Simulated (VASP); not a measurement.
# CsB5 (F-43m) in VASP: further runs, part 2 of 3

VASP 6.6.1. Earlier steps stand in the parts before.

## Step 3: Relaxation of cell and atoms, PBE (species swapped into the HoCu5 type (F-43m, No. 216))

Input file INCAR:

```
SYSTEM = CsB5
PREC = Accurate
ENCUT = 600
EDIFF = 1E-7
ISMEAR = 0
SIGMA = 0.1
LREAL = .FALSE.
LASPH = .TRUE.
NELM = 100
ALGO = Normal
ISIF = 3
LWAVE = .FALSE.
LCHARG = .FALSE.
GGA = PE
IBRION = 2
NSW = 100
EDIFFG = -0.01
```

Input file KPOINTS:

```
regular mesh
0
G
  10 10 10
  0 0 0
```

Input file POSCAR:

```
CsB5
1.0
    0.0000000000      3.6296828854      3.6296828854
    3.6296828854      0.0000000000      3.6296828854
    3.6296828854      3.6296828854      0.0000000000
Cs B
1 5
Direct
    0.0000000000      0.0000000000      0.0000000000
    0.7500000000      0.7500000000      0.7500000000
    0.4154811787      0.4154811787      0.7535564640
    0.4154811787      0.7535564640      0.4154811787
    0.7535564640      0.4154811787      0.4154811787
    0.4154811787      0.4154811787      0.4154811787
```

Potentials or basis: VASP PAW PBE potentials, release 64 (Cs_sv, B).

On the command line:

```
$ cat potpaw_PBE.64/Cs_sv/POTCAR potpaw_PBE.64/B/POTCAR > POTCAR
$ mpirun -np 1 vasp_std > vasp.out
```

OUTCAR:

```text
SYSTEM = CsB5
   PREC = Accurate
   ENCUT = 600
   EDIFF = 1E-7
   ISMEAR = 0
   LREAL = .FALSE.
   LASPH = .TRUE.
   NELM = 100
   ISIF = 3
   GGA = PE
   IBRION = 2
   NSW = 100
   EDIFFG = -0.01

 ion  position               nearest neighbor table
   1  0.000  0.000  0.000-
   2  0.750  0.750  0.750-
   3  0.415  0.415  0.754-   4 1.74   5 1.74   6 1.74
   4  0.415  0.754  0.415-   3 1.74   5 1.74   6 1.74
   5  0.754  0.415  0.415-   3 1.74   4 1.74   6 1.74
   6  0.415  0.415  0.415-   3 1.74   4 1.74   5 1.74

  LATTYP: Found a face centered cubic cell.
 ALAT       =     7.2593657708

  Lattice vectors:

 A1 = (   0.0000000000,   3.6296828854,   3.6296828854)
 A2 = (   3.6296828854,   0.0000000000,   3.6296828854)
 A3 = (   3.6296828854,   3.6296828854,   0.0000000000)

Analysis of symmetry for initial positions (statically):
=====================================================================
 Subroutine PRICEL returns:
 Original cell was already a primitive cell.

 Routine SETGRP: Setting up the symmetry group for a
 face centered cubic supercell.

 Subroutine GETGRP returns: Found 24 space group operations
 (whereof 24 operations were pure point group operations)
 out of a pool of 48 trial point group operations.

The static configuration has the point symmetry T_d .

Analysis of symmetry for dynamics (positions and initial velocities):
=====================================================================
 Subroutine PRICEL returns:
 Original cell was already a primitive cell.

 Routine SETGRP: Setting up the symmetry group for a
 face centered cubic supercell.

 Subroutine GETGRP returns: Found 24 space group operations
 (whereof 24 operations were pure point group operations)
 out of a pool of 48 trial point group operations.

The dynamic configuration has the point symmetry T_d .

 Subroutine INISYM returns: Found 24 space group operations
 (whereof 24 operations are pure point group operations),
 and found     1 'primitive' translations

[... 130 lines left out ...]
   IVDW    =     0    specifies the selected vdW correction
   LEPSILON=     F    determine dielectric tensor
   LRPA    =     F    only Hartree local field effects (RPA)
 conjugate gradient relaxation of ions
 non-spin polarized calculation
 Gauss-broadening in eV      SIGMA  =   0.10
  energy-cutoff  :      600.00
  volume of cell :       95.64
 maximum number of plane-waves:      3250
 NGX is ok and might be reduce to    42
   NGX = 21   NGY = 21   NGZ = 21

--------------------------------------- Ionic step        1  -------------------------------------------

 number of electron      24.0000000 magnetization

 Free energy of the ion-electron system (eV)
  ---------------------------------------------------
  ext. energy  EPLUGINS =         0.00000000
  ---------------------------------------------------
  free energy    TOTEN  =       -20.35914205 eV

  energy without entropy =      -20.33465015  energy(sigma->0) =      -20.34689610

------------------------ aborting loop because EDIFF is reached ----------------------------------------

  FORCE on cell =-STRESS in cart. coord.  units (eV):
  Direction    XX          YY          ZZ          XY          YZ          ZX
  --------------------------------------------------------------------------------------
  -------------------------------------------------------------------------------------
  Total        0.1077041      0.1077041      0.1077041      0.0000000     -0.0000000      0.0000000
  in kB        1.8042924      1.8042924      1.8042924      0.0000000     -0.0000000      0.0000000
  external PRESSURE =       1.8042924 kB  Pullay stress =       0.0000000 kB
[... 67 lines left out ...]
--------------------------------------- Ionic step        3  -------------------------------------------

 number of electron      24.0000000 magnetization

 E-fermi :   2.4226     XC(G=0):  -9.6830

 val. band max:        2.4164036650   @ k =  -0.3000   0.3000   0.0000
 cond. band min:       2.4453686685   @ k =   0.4000   0.2000   0.0000
 fundamental gap:      0.0289650035
 Fermi energy:         2.4225974137

 k-point     1 :       0.0000    0.0000    0.0000
  band No.  band energies     occupation
      1     -18.1971      2.00000
      2     -10.6957      2.00000
      3      -5.4222      2.00000
      4      -5.4222      2.00000
      5      -5.4222      2.00000
      6      -3.2290      2.00000
[... 526 lines left out ...]
--------------------------------------- Ionic step        5  -------------------------------------------

 number of electron      23.9999999 magnetization

 Free energy of the ion-electron system (eV)
  ---------------------------------------------------
  ext. energy  EPLUGINS =         0.00000000
  ---------------------------------------------------
  free energy    TOTEN  =       -20.36187088 eV

  energy without entropy =      -20.33561735  energy(sigma->0) =      -20.34874411

 E-fermi :   2.3139     XC(G=0):  -9.6100

 val. band max:        2.3125620006   @ k =  -0.3000   0.3000   0.0000
 cond. band min:       2.3405114540   @ k =   0.4000   0.2000   0.0000
 fundamental gap:      0.0279494535
 Fermi energy:         2.3139252257

 k-point     1 :       0.0000    0.0000    0.0000
  band No.  band energies     occupation
      1     -18.2986      2.00000
      2     -10.7803      2.00000
      3      -5.5086      2.00000
      4      -5.5086      2.00000
      5      -5.5086      2.00000
      6      -3.3250      2.00000
[... 480 lines left out ...]
  FREE ENERGIE OF THE ION-ELECTRON SYSTEM (eV)
  ---------------------------------------------------
  free  energy   TOTEN  =       -20.3618708784 eV

  energy  without entropy=      -20.3356173482  energy(sigma->0) =      -20.34874411

 reached required accuracy - stopping structural energy minimisation
```

Wall time 5.9 min (1 thread of Intel Xeon Platinum 8375C at 2.90GHz (Ice Lake), shared host); peak memory 0.32 GiB.

What came out:

```
Free energy                            : -20.3619 eV
Relaxed volume                         : 16.26 Å³/atom
Relaxed cell                           : a = 5.167 Å, b = 5.167 Å, c = 5.167 Å, α = 60.00°, β = 60.00°, γ = 60.00°
Space group after relaxing (to 0.05 Å) : F-43m (No. 216)
Energy gained by relaxing              : 0.5 meV/atom
Ionic steps                            : 5
Pressure after relaxing                : 0.0 GPa
Largest force after relaxing           : 0.005 eV/Å
Band gap on the k mesh                 : none (metal or under the smearing width)
```

Forces on the atoms (eV/Å):
```
Cs   0.000  0.000  0.000
B    0.000  0.000  0.000
B   -0.003 -0.003  0.003
B   -0.003  0.003 -0.003
B    0.003 -0.003 -0.003
B    0.003  0.003  0.003
```

The path:
```csv
step,energy change (eV),largest force (eV/Å),pressure (GPa),volume (Å³)
1,0.0000,0.0858,0.18,95.64
2,-0.0011,0.0087,0.37,95.89
3,-0.0011,0.0399,0.43,95.97
4,-0.0019,0.0285,0.31,96.36
5,-0.0027,0.0052,-0.03,97.54
```

Final structure:
```
CELL_PARAMETERS angstrom
0.00000 3.65359 3.65359
3.65359 0.00000 3.65359
3.65359 3.65359 0.00000
ATOMIC_POSITIONS crystal
Cs 0.00000 0.00000 0.00000
B 0.75000 0.75000 0.75000
B 0.41630 0.41630 0.75110
B 0.41630 0.75110 0.41630
B 0.75110 0.41630 0.41630
B 0.41630 0.41630 0.41630
```

Levels at points of the mesh, in eV from the Fermi level:
| k point | band 10 | band 11 | band 12 | band 13 | band 14 | band 15 |
| --- | --- | --- | --- | --- | --- | --- |
| (0.00, 0.00, 0.00) | -1.97 | -1.39 | -1.39 | -1.39 | -0.60 | -0.60 |
| (0.50, 0.00, 0.00) | -1.21 | 0.05 | 0.05 | 0.05 | 1.19 | 1.19 |
| (0.50, 0.50, 0.00) | -2.40 | -0.83 | -0.07 | 0.15 | 1.25 | 1.25 |

## Step 4: Single point, PBE (species swapped into the HoCu5 type (F-43m, No. 216))

Input file INCAR:

```
PREC = Accurate
ENCUT = 520
EDIFF = 1E-7
ISMEAR = 0
SIGMA = 0.1
LREAL = F
LASPH = T
NELM = 100
ALGO = Normal
ISIF = 2
LWAVE = F
LCHARG = F
GGA = PE
NBANDS = 21
```

Input file KPOINTS:

```
regular mesh
0
Gamma
  4 4 4
```

Input file POSCAR:

```
CsB5
1.0
    0.0000000000      3.6296828854      3.6296828854
    3.6296828854      0.0000000000      3.6296828854
    3.6296828854      3.6296828854      0.0000000000
Cs B
1 5
Direct
    0.0000000000      0.0000000000      0.0000000000
    0.2500000000      0.2500000000      0.2500000000
    0.2464435360      0.5845188213      0.5845188213
    0.5845188213      0.5845188213      0.5845188213
    0.5845188213      0.2464435360      0.5845188213
    0.5845188213      0.5845188213      0.2464435360
```

Potentials or basis: VASP PAW PBE potentials, release 64 (Cs_sv, B).

On the command line:

```
$ cat potpaw_PBE.64/Cs_sv/POTCAR potpaw_PBE.64/B/POTCAR > POTCAR
$ mpirun -np 1 vasp_std > vasp.out
```

OUTCAR:

```text
PREC = Accurate
   ENCUT = 520
   EDIFF = 1E-7
   ISMEAR = 0
   LREAL = F
   LASPH = T
   NELM = 100
   ISIF = 2
   GGA = PE

 ion  position               nearest neighbor table
   1  0.000  0.000  0.000-
   2  0.250  0.250  0.250-
   3  0.246  0.585  0.585-   4 1.74   5 1.74   6 1.74
   4  0.585  0.585  0.585-   3 1.74   5 1.74   6 1.74
   5  0.585  0.246  0.585-   3 1.74   4 1.74   6 1.74
   6  0.585  0.585  0.246-   3 1.74   4 1.74   5 1.74

  LATTYP: Found a face centered cubic cell.
 ALAT       =     7.2593657708

  Lattice vectors:

 A1 = (   0.0000000000,   3.6296828854,   3.6296828854)
 A2 = (   3.6296828854,   0.0000000000,   3.6296828854)
 A3 = (   3.6296828854,   3.6296828854,   0.0000000000)

Analysis of symmetry for initial positions (statically):
=====================================================================
 Subroutine PRICEL returns:
 Original cell was already a primitive cell.

 Routine SETGRP: Setting up the symmetry group for a
 face centered cubic supercell.

[... 159 lines left out ...]
 E-fermi :   2.5198     XC(G=0):  -9.7048

 val. band max:        2.5068330711   @ k =   0.5000   0.0000   0.0000
 cond. band min:       2.5231672422   @ k =   0.5000   0.0000   0.0000
 fundamental gap:      0.0163341711
 Fermi energy:         2.5197547651

 k-point     1 :       0.0000    0.0000    0.0000
  band No.  band energies     occupation
      1     -18.2088      2.00000
      2     -10.6452      2.00000
      3      -5.4289      2.00000
      4      -5.4289      2.00000
      5      -5.4289      2.00000
      6      -3.1788      2.00000
[... 181 lines left out ...]
     20       8.7905      0.00000
     21       9.3112      0.00000

------------------------ aborting loop because EDIFF is reached ----------------------------------------

  FORCE on cell =-STRESS in cart. coord.  units (eV):
  Direction    XX          YY          ZZ          XY          YZ          ZX
  --------------------------------------------------------------------------------------
  -------------------------------------------------------------------------------------
  Total        0.0839096      0.0839096      0.0839096      0.0000000      0.0000000      0.0000000
  in kB        1.4056794      1.4056794      1.4056794      0.0000000      0.0000000      0.0000000
  external PRESSURE =       1.4056794 kB  Pullay stress =       0.0000000 kB

 VOLUME and BASIS-vectors are now :
 -----------------------------------------------------------------------------
  energy-cutoff  :      520.00
  volume of cell :       95.64
      direct lattice vectors                 reciprocal lattice vectors
     0.000000000  3.629682885  3.629682885    -0.137753081  0.137753081  0.137753081
     3.629682885  0.000000000  3.629682885     0.137753081 -0.137753081  0.137753081
     3.629682885  3.629682885  0.000000000     0.137753081  0.137753081 -0.137753081

 POSITION                                       TOTAL-FORCE (eV/Angst)
 -----------------------------------------------------------------------------------
      0.00000      0.00000      0.00000        -0.000000     -0.000000     -0.000000
      1.81484      1.81484      1.81484        -0.000000     -0.000000     -0.000000
      4.24324      3.01613      3.01613        -0.012493      0.012493      0.012493
      4.24324      4.24324      4.24324        -0.012493     -0.012493     -0.012493
      3.01613      4.24324      3.01613         0.012493     -0.012493      0.012493
      3.01613      3.01613      4.24324         0.012493      0.012493     -0.012493
 -----------------------------------------------------------------------------------
    total drift:                                0.000000      0.000000      0.000000

  FREE ENERGIE OF THE ION-ELECTRON SYSTEM (eV)
  ---------------------------------------------------
  free  energy   TOTEN  =       -20.3574902930 eV

  energy  without entropy=      -20.3173808037  energy(sigma->0) =      -20.33743555
```

OSZICAR:

```text
N       E                     dE             d eps       ncg     rms          rms(c)
DAV:   1     0.752334757327E+02    0.75233E+02   -0.10562E+04   336   0.997E+02
DAV:   2    -0.168161230389E+02   -0.92050E+02   -0.88410E+02   465   0.168E+02
DAV:   3    -0.225632444223E+02   -0.57471E+01   -0.56226E+01   416   0.381E+01
DAV:   4    -0.226268882287E+02   -0.63644E-01   -0.63574E-01   391   0.457E+00
DAV:   5    -0.226274835876E+02   -0.59536E-03   -0.59528E-03   411   0.428E-01    0.624E+00
DAV:   6    -0.203851718608E+02    0.22423E+01   -0.54615E+00   376   0.122E+01    0.223E+00
DAV:   7    -0.203666287458E+02    0.18543E-01   -0.10519E+00   381   0.478E+00    0.122E+00
DAV:   8    -0.203595275179E+02    0.71012E-02   -0.39991E-02   406   0.960E-01    0.602E-01
DAV:   9    -0.203574862665E+02    0.20413E-02   -0.49699E-03   386   0.341E-01    0.899E-02
DAV:  10    -0.203574869516E+02   -0.68517E-06   -0.24244E-04   409   0.862E-02    0.302E-02
DAV:  11    -0.203574901305E+02   -0.31789E-05   -0.33680E-05   417   0.348E-02    0.810E-03
DAV:  12    -0.203574902181E+02   -0.87617E-07   -0.64827E-06   425   0.142E-02    0.216E-03
DAV:  13    -0.203574902930E+02   -0.74919E-07   -0.96133E-07   430   0.476E-03
   1 F= -.20357490E+02 E0= -.20337436E+02  d E =-.401095E-01
```

Run time: 26 s. Hardware: 1 thread of Intel Xeon Platinum 8375C at 2.90GHz (Ice Lake), shared host; peak memory 0.24 GiB.

Results:

```yaml
Free_energy: -20.3575 eV
Pressure: 0.1 GPa
Largest_force: 0.022 eV/Å
Band_gap_on_the_k_mesh: none (metal or under the smearing width)
```

Forces in eV/Å, atoms in the order of the input:
```
Cs   0.000  0.000  0.000
B    0.000  0.000  0.000
B   -0.012  0.012  0.012
B   -0.012 -0.012 -0.012
B    0.012 -0.012  0.012
B    0.012  0.012 -0.012
```

Levels at points of the mesh, in eV from the Fermi level:
| k point | band 10 | band 11 | band 12 | band 13 | band 14 | band 15 |
| --- | --- | --- | --- | --- | --- | --- |
| (0.00, 0.00, 0.00) | -2.04 | -1.51 | -1.51 | -1.51 | -0.73 | -0.73 |
| (0.50, 0.00, 0.00) | -1.25 | -0.01 | -0.01 | 0.00 | 1.13 | 1.13 |
| (0.50, 0.50, 0.00) | -2.47 | -0.90 | -0.14 | 0.04 | 1.21 | 1.21 |

Caveat: the k mesh is coarse (spacing up to 0.37 Å⁻¹), so the values aren't converged.

[end of part 2 of 3]
